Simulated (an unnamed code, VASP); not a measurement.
# Cross-check of LaN between VASP and the unnamed code, part 2 of 2

One calculation is typed for both programs; each brings its own data sets. How far apart do they land? The cell is generated by rule, not measured, and may not be a known phase. The two relaxations start from unlike cells of this crystal (the structure described is the unnamed code's start), so only their ends are compared.

VASP 6.6.1 and the unnamed code.

So far: The structure; VASP: relaxation of cell and atoms, PBEsol, pair 1; the unnamed code: relaxation of cell and atoms, PBEsol, pair 1; Differences.

### 5. VASP: relaxation of cell and atoms, PBEsol, pair 2

Level of this step: PBEsol; plane waves and PAW (La, N); invented cell (VASP).

The relaxed volume is the usual yardstick between codes: in a stiff, nearly cubic crystal its relative difference is about their pressure difference at one cell divided by the bulk modulus. This pair takes another cell of the material, with 2 atoms against 4 for the pair before.

File INCAR:

```
SYSTEM = LaN
PREC = Accurate
ENCUT = 600
EDIFF = 1E-07
NELM = 200
ISMEAR = 1
SIGMA = 0.15
LREAL = .FALSE.
ALGO = Normal
GGA = PS
NBANDS = 14
LASPH = .TRUE.
LORBIT = 11
LWAVE = .FALSE.
LCHARG = .FALSE.
ISIF = 3
IBRION = 2
NSW = 80
EDIFFG = -0.005
GGA_COMPAT = .FALSE.
NELMIN = 4
LMAXMIX = 6
KPAR = 2
```

File POSCAR:

```
LaN
1.0
    3.2032848186      0.0000000000      0.0000000000
    0.0000000000      3.3686639206      0.8566653904
    0.0000000000      0.8566653904      3.3686639206
La N
1 1
Direct
    0.0000000000      0.0505953411      0.0505953411
    0.5000000000      0.3842760771      0.3842760771
```

File KPOINTS:

```
Automatic mesh
0
Gamma
12 12 12
0 0 0
```

PAW data sets: La and N (PBE family, release 64).

Started as:

```
$ mpirun -np 2 vasp_std
```

Numbers of over 12 decimals in the logs are rounded to 6 here.

Log:

```text
[banner, memory and clock lines left out]
running    2 mpi-ranks, on    1 nodes
[...]
[... a notice as in an earlier step ...]

 LDA part: xc-table for (Slater+PW92), standard interpolation
 POSCAR, INCAR and KPOINTS ok, starting setup
[...]
entering main loop
       N       E                     dE             d eps       ncg     rms          rms(c)
DAV:   1     0.125757572268E+03    0.12576E+03   -0.65973E+03  8844   0.195E+03
DAV:   2     0.142182924908E+01   -0.12434E+03   -0.11347E+03 10338   0.261E+02
DAV:   3    -0.177408895568E+02   -0.19163E+02   -0.17879E+02 12960   0.115E+02
DAV:   4    -0.184911563777E+02   -0.75027E+00   -0.73057E+00 13772   0.226E+01
[...]
DAV:  15    -0.162421896719E+02   -0.46242E-06   -0.20956E-06 12158   0.121E-02    0.338E-03
DAV:  16    -0.162421898184E+02   -0.14645E-06   -0.22508E-06 14590   0.110E-02    0.139E-03
DAV:  17    -0.162421897942E+02    0.24154E-07   -0.27342E-07 10956   0.448E-03
   1 F= -.16242190E+02 E0= -.16242185E+02  d E =-.162422E+02
[... from here on, the cycles between the ionic steps are left out ...]
   2 F= -.16246160E+02 E0= -.16246137E+02  d E =-.397041E-02
   3 F= -.16246170E+02 E0= -.16246148E+02  d E =-.398035E-02
   4 F= -.16247782E+02 E0= -.16247744E+02  d E =-.161183E-02
   5 F= -.16247809E+02 E0= -.16247770E+02  d E =-.163900E-02
   6 F= -.16247920E+02 E0= -.16247885E+02  d E =-.110956E-03
   7 F= -.16247947E+02 E0= -.16247910E+02  d E =-.137558E-03
[...]
reached required accuracy - stopping structural energy minimisation
```

OUTCAR, selected parts (step 5):

```text
  Total       -0.0020141     -0.0001905     -0.0001905      0.0000000     -0.0007058      0.0000000
  in kB       -0.0940629     -0.0088987     -0.0088987      0.0000000     -0.0329603      0.0000000
  external PRESSURE =      -0.0372867 kB  Pullay stress =       0.0000000 kB

 POSITION                                       TOTAL-FORCE (eV/Angst)
 -----------------------------------------------------------------------------------
      0.00000      0.21875      0.21875         0.000000     -0.000203     -0.000203
      1.60140      1.65448      1.65448         0.000000      0.000203      0.000203
 -----------------------------------------------------------------------------------
    total drift:                                0.000000     -0.000361     -0.000361

  FREE ENERGIE OF THE ION-ELECTRON SYSTEM (eV)
  ---------------------------------------------------
  free  energy   TOTEN  =       -16.2479466962 eV

  energy  without entropy=      -16.2478373697  energy(sigma->0) =      -16.24791025

[... 1 part as in an earlier step ...]

[... 3 further parts left out ...]
[key lines of the parts left out:]
E-fermi :   9.1659
```

The run keeps the 4 symmetry operations of its start, so it cannot find a distortion of lower symmetry.

### 6. The unnamed code: relaxation of cell and atoms, PBEsol, pair 2

Its own start cell and the same functional, mesh and smearing now go to the unnamed code, which takes its cutoff from its data sets.

The two relaxations start from unlike cells of this crystal, so only their ends are compared.

File input.yaml:

```yaml
crystal:
  lattice:
    - [3.1239275038, 0.0, 0.0]
    - [0.0, 3.1239275038, 0.0]
    - [0.0, 0.0, 3.1239275038]
  atoms:
    - { symbol: La, position: [0.0, 0.007303984, 0.007303984] }
    - { symbol: "N", position: [0.5, 0.4275674068, 0.4275674068] }
kpoints:
  mp_grid: { grid: [12, 12, 12] }
hamiltonian:
  xc: pbesol
scf:
  occupations: { method: methfessel_paxton, width: 0.15 }
output:
  forces: true
  stress: true
  eigenvalues: true
relax:
  adjacent_minimum: "off"
  f_tol: 0.002
  max_steps: 120
  cell: { stress_tol: 0.03 }
```

Started as:

```
$ dft run input.yaml --threads 4 --pin off --max-ram 7168MiB --backend cpu --events-out ev --progress --plain --runs-dir out
```

Log:

```text
[...]
Crystal: 2 atoms, lattice volume = 30.486 Å³
Basis set: ecut = 420 eV, 619 PW (Γ), exchange–correlation on 48×48×48 points (8 copies of the dense FFT grid, shifted against one another)
Bands: 12, of which v1, the nominal top of the filled ones, is band 8 counted from 1 (7 counted from 0)
Symmetry: 4 space group operations
[...]
k-points: 301 of 1728 (time reversal used)
[...]
k-point 300: bands = [... 4 lower, 1.0123, 10.5011, 10.6844, 11.1771, 16.2385, 16.3961, 16.4449, 16.5913]
--- Relaxed structure (19 steps of the walk, 17 accepted, 4 SCFs on fresh bases) ---
[...]
cell:  # Å, volume = 34.3487 Å³
    - [3.204033, 0, 0]
    - [0, 3.398468, 0.910560]
    - [0, 0.910560, 3.398468]
  atoms:
    - { symbol: La, position: [0, 0.050770, 0.050770] }
    - { symbol: N, position: [0.5, 0.384102, 0.384102] }
[key lines of the parts left out:]
SCF converged after 5 iterations
Free energy (F): -6542.026303 eV
Fermi energy:    13.202379 eV
P = ⅓ Tr σ = 0.0008 GPa (0.008 kbar)
```

Run time: 2.8 min. Hardware: 4 threads of Arm Neoverse N1, shared host.

### 7. Comparison

The two programs side by side:

```csv
quantity,unnamed code,VASP,difference
volume (Å³),34.35,34.31,+0.12 %
"edge a after relaxation, in the typed setting (Å)",3.204,3.203,+0.04 %
"edge b after relaxation, in the typed setting (Å)",3.518,3.517,+0.04 %
```

### 8. Outcome

| Property | Result |
| --- | --- |
| difference in volume (relaxation of cell and atoms, PBEsol, pair 1) | 0.26 % |
| difference in volume (relaxation of cell and atoms, PBEsol, pair 2) | 0.12 % |

In words: The difference in volume is 0.26 % (relaxation of cell and atoms, PBEsol, pair 1), within the 1.2 % picked in this series as the mark of a large difference, as far as the stopping tolerances let one tell. How closely two codes agree says nothing of how well the functional describes the real material.

[Lines on the potential files, build, host, timing and source positions are cut from VASP's logs without a mark.]

[Logs are printed without paths, hosts, clocks, repeated set-up lines and the standing remarks that a program may print on its own settings, such as how far it seeks lower states.]

[Hosts, paths, dates, database ids (printed as entryN), source tags and the programs' standing remarks are cut or masked in the printed files.]

[VASP runs that did not converge can be left out without a line of their own.]
